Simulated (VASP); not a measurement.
A run of VASP 6.6.1 is set up as follows.

File INCAR:

```
SYSTEM = Cu5C2
PREC = Accurate
ENCUT = 520
EDIFF = 1E-6
ISMEAR = -1
SIGMA = 0.05
LREAL = .False.
LASPH = .True.
NELM = 100
ALGO = Normal
ISIF = 2
LWAVE = .False.
LCHARG = .False.
GGA = ML
LUSE_VDW = .True.
AGGAC = 0.0
ZAB_VDW = -1.8867
NBANDS = 40
```

KPOINTS

```
regular mesh
0
Gamma
  12 12 1
  0 0 0
```

File POSCAR:

```
Cu5C2
1.0
    2.5560000000      0.0000000000      0.0000000000
   -1.2780000000      2.2135609321      0.0000000000
    0.0000000000      0.0000000000     24.9480000000
Cu C
5 2
Direct
    0.0000000000      0.0000000000      0.2605419272
    0.3333333333      0.6666666667      0.3441959275
    0.6666666667      0.3333333333      0.4278499278
    0.0000000000      0.0000000000      0.5115039282
    0.3333333333      0.6666666667      0.5951579285
    0.3333333333      0.6666666667      0.7394580728
    0.6666666667      0.3333333333      0.7394580728
```

Potentials or basis: VASP PAW PBE potentials, release 64 (Cu, C).

Run with:

```bash
$ cat potpaw_PBE.64/Cu/POTCAR potpaw_PBE.64/C/POTCAR > POTCAR
$ mpirun -np 1 vasp_std > vasp.out
```

Task: Predict the largest force.

Result: 0.477 eV/Å.

Task: Estimate the band gap on the k mesh.

Result: None (metal or under the smearing width).

Forces in eV/Å, atoms in the order of the input:
```
Cu   0.000  0.000 -0.477
Cu   0.000  0.000  0.047
Cu   0.000  0.000  0.004
Cu   0.000  0.000 -0.046
Cu   0.000  0.000  0.456
C    0.000  0.000 -0.003
C    0.000  0.000  0.019
```

Caveat: the PAW data sets were made with another functional, which shifts forces and pressure a little.

Timing: the vdW-DF2 single point behind this (7 atoms in its input) took 5.3 min of wall time on one MPI rank of Intel Xeon Platinum 8559C (Emerald Rapids). The host was shared, so the time is rough.
